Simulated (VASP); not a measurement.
Data:

```
CELL_PARAMETERS angstrom
     -2.62470     2.62470     5.20723
      2.62470    -2.62470     5.20723
      2.62470     2.62470    -5.20723
ATOMIC_POSITIONS crystal
  Ga 0.50000 0.50000 0.00000
  Ga 0.25000 0.75000 0.50000
  Cu 0.00000 0.00000 0.00000
  Cu 0.75000 0.25000 0.50000
  Se 0.87500 0.88451 0.50951
  Se 0.11549 0.62500 0.99049
  Se 0.37500 0.36549 0.49049
  Se 0.63451 0.12500 0.00951
```

Calculation: PBEsol GGA, VASP's PBE PAW potentials (set 64) (plane waves; VASP). Run with 500 eV cut-off, 6×6×6 Γ-centred mesh, Gaussian smearing of 0.050 eV, potentials Ga_d Cu Se.

Energy and stress use the plane-wave basis of the starting cell.

### Question
The ions, cell shape and volume at an external pressure of 30.0 GPa are relaxed. What does this cell relax into?

### Answer

```
CELL_PARAMETERS angstrom
     -2.57570     2.57570     5.10758
      2.57570    -2.57570     5.10758
      2.57570     2.57570    -5.10758
ATOMIC_POSITIONS crystal
  Ga 0.50000 0.50000 0.00000
  Ga 0.25000 0.75000 0.50000
  Cu 0.00000 0.00000 0.00000
  Cu 0.75000 0.25000 0.50000
  Se 0.87500 0.88485 0.50985
  Se 0.11515 0.62500 0.99015
  Se 0.37500 0.36515 0.49015
  Se 0.63485 0.12500 0.00985
```
Space group I-42d (122), at a tolerance of 0.03 Å.

### Question
How do energy and volume change from the first to the last step?

### Answer
The energy (σ→0) changes by +153.4 meV/atom and the volume by -5.5 %, in 8 ionic steps.

The compound is CuGaSe2 in the chalcopyrite structure. This run relaxes it under an external pressure of 30 GPa from a cell already compressed to about 20 GPa, so the changes aren't those from zero pressure. At 30 GPa chalcopyrite is a hypothetical phase: the real compound has by then transformed to a denser, rocksalt-like structure. Symmetry was kept, so distortions that lower it aren't found.
